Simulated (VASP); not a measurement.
Data:

```
AlB2
1.0
    1.49478    -2.58903     0.00000
    1.49478     2.58903     0.00000
    0.00000     0.00000     3.30473
Al B
1 2
Direct
  0.00000   0.00000   0.00000
  0.33333   0.66667   0.50000
  0.66667   0.33333   0.50000
```

The numbers are results of MS2 meta-GGA, VASP's PBE PAW potentials (set 64) (plane waves; VASP 6.6.1), not measurements. Numerical set-up: 520 eV cut-off, 13×13×10 Γ-centred mesh, tetrahedra with Blöchl corrections, potentials Al B.

The cores are frozen, which limits the accuracy of field gradients.

Q: Give the principal components of the electric field gradient (V/Å²) and the asymmetry η at each nucleus.

A: 
| atom | Vxx | Vyy | Vzz | η |
|---|---|---|---|---|
| Al1 | -0.8 | -0.8 | 1.6 | 0.00 |
| B2 | -7.7 | -7.7 | 15.5 | 0.00 |
| B3 | -7.7 | -7.7 | 15.5 | 0.00 |

The compound is AlB2 in the AlB2 type structure. It was relaxed first.
